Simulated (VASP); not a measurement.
OSZICAR of a VASP run on CaZn2P2 (space group P-3m1, five-atom cell), with a 1×1×1 Γ-centred k-mesh and EDIFF = 1E-6:

File OSZICAR:
```
       N       E                     dE             d eps       ncg     rms          rms(c)
DAV:   1     0.266424827782E+03    0.26642E+03   -0.15625E+04    52   0.131E+03
DAV:   2     0.133686554965E+02   -0.25306E+03   -0.24806E+03    54   0.342E+02
DAV:   3    -0.834947264079E+01   -0.21718E+02   -0.21332E+02    80   0.968E+01
DAV:   4    -0.917305509519E+01   -0.82358E+00   -0.82001E+00    80   0.148E+01
DAV:   5    -0.918957731422E+01   -0.16522E-01   -0.16513E-01    72   0.207E+00    0.142E+01
DAV:   6    -0.513525228603E+01    0.40543E+01   -0.17020E+01    80   0.593E+01    0.140E+01
DAV:   7    -0.475921293069E+01    0.37604E+00   -0.55430E+00    62   0.136E+01    0.752E+00
DAV:   8    -0.474848230123E+01    0.10731E-01   -0.29055E+00    62   0.676E+00    0.382E+00
DAV:   9    -0.469511244851E+01    0.53370E-01   -0.32329E+00    78   0.592E+00    0.248E+00
DAV:  10    -0.460660379453E+01    0.88509E-01   -0.50318E-01    72   0.297E+00    0.572E-01
DAV:  11    -0.460594577545E+01    0.65802E-03   -0.20689E-02    72   0.890E-01    0.318E-01
DAV:  12    -0.460583456137E+01    0.11121E-03   -0.45761E-03    64   0.420E-01    0.165E-01
DAV:  13    -0.460588156858E+01   -0.47007E-04   -0.60472E-04    64   0.192E-01    0.372E-02
DAV:  14    -0.460589595584E+01   -0.14387E-04   -0.22626E-04    64   0.108E-01    0.397E-02
DAV:  15    -0.460587991753E+01    0.16038E-04   -0.19764E-04    64   0.564E-02    0.108E-02
DAV:  16    -0.460587916412E+01    0.75341E-06   -0.17889E-05    72   0.153E-02    0.703E-03
DAV:  17    -0.460587923619E+01   -0.72073E-07   -0.64799E-07    48   0.601E-03
   1 F= -.46058792E+01 E0= -.45563539E+01  d E =-.990506E-01
```

Question: Which electronic solver shows in the log?

Answer: It is blocked Davidson (ALGO = Normal, or the opening steps of other solvers). The INCAR had ALGO = Normal.

Question: Can the final energy be trusted as converged?

Answer: Only as far as self-consistency goes: the electronic loop met its threshold, but the Γ point alone is far too coarse a k-mesh for this five-atom cell, so the energy can't be trusted as converged in k-points. The loop ran with EDIFF = 1E-6, NELM = 100 (LDA (Ceperley-Alder, Perdew-Zunger), plane waves, VASP's LDA PAW potentials (set 64)).

The structure comes from a computed database's CaZn2P2 entry; how it stands against other phases isn't given here. The cell was not relaxed at this level. The k-mesh is coarse (spacing up to 1.81 per Å, 2π included), so the numbers may not be converged in it. The run is one of a series of settings (KPOINTS 1×1×1 Γ-centred mesh against the base run), some of them coarse on purpose.
